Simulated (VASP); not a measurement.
Input:

```yaml
crystal:
  lattice:
    - [0.00000, 2.72052, 2.72052]
    - [2.72052, 0.00000, 2.72052]
    - [2.72052, 2.72052, 0.00000]
  atoms:
    - { symbol: Zn, position: [0.00000, 0.00000, 0.00000] }
    - { symbol: S, position: [0.25000, 0.25000, 0.25000] }
```

The numbers are results of PBE GGA, VASP's PBE PAW potentials (set 64) (plane waves; VASP 6.6.1), not measurements. Numerical set-up: 480 eV cut-off, 8×8×8 Γ-centred mesh, Gaussian smearing of 0.050 eV, potentials Zn S.

Each row applies one change to this cell, which was relaxed at other settings and keeps the small stress of the first row; at a fixed cut-off the stress holds a Pulay part, so it need not integrate to ΔE exactly. In the shear row the atoms keep their fractional positions (clamped ions), so its stress and ΔE are higher than with relaxed atoms; in the other rows symmetry holds the atoms in place. Stress is in GPa, positive when the cell is compressed; gaps are those on the k-mesh, and 0.00 means metallic.

```tsv
change	ΔE (meV/atom)	σxx	σyy	σzz	largest shear component, with its sign (GPa)	gap (eV)
none	0.0	0.22	0.22	0.22	0.00	2.02
isotropic strain of +2.0 %	___	___	___	___	___	___
uniaxial strain of +3.0 % along y	4.4	-1.32	-2.61	-1.32	0.00	1.86
biaxial strain of +2.0 % in the yz plane	6.0	-1.81	-2.62	-2.62	0.00	1.81
uniaxial strain of +1.5 % along x	0.8	-1.22	-0.59	-0.59	0.00	1.94
uniaxial strain of -3.0 % along z	___	___	___	___	___	___
biaxial strain of +0.5 % in the xy plane	0.1	-0.54	-0.54	-0.33	0.00	1.97
shear strain γ_xy = -2.0 %	1.6	0.26	0.26	0.24	1.29	1.99
```

**Question.** Some entries are withheld; supply them.

**Answer.** 
- uniaxial strain of -3.0 % along z, ΔE (meV/atom): 6.7
- uniaxial strain of -3.0 % along z, σxx: 2.11
- uniaxial strain of -3.0 % along z, σyy: 2.11
- uniaxial strain of -3.0 % along z, σzz: 3.25
- uniaxial strain of -3.0 % along z, largest shear component, with its sign (GPa): 0.00
- uniaxial strain of -3.0 % along z, gap (eV): 2.09
- isotropic strain of +2.0 %, ΔE (meV/atom): 12.8
- isotropic strain of +2.0 %, σxx: -3.46
- isotropic strain of +2.0 %, σyy: -3.46
- isotropic strain of +2.0 %, σzz: -3.46
- isotropic strain of +2.0 %, largest shear component, with its sign (GPa): 0.00
- isotropic strain of +2.0 %, gap (eV): 1.77

Failed runs are left out, and for metals the shear rows, which the mesh's noise covers.

The compound is ZnS in the zinc blende structure.
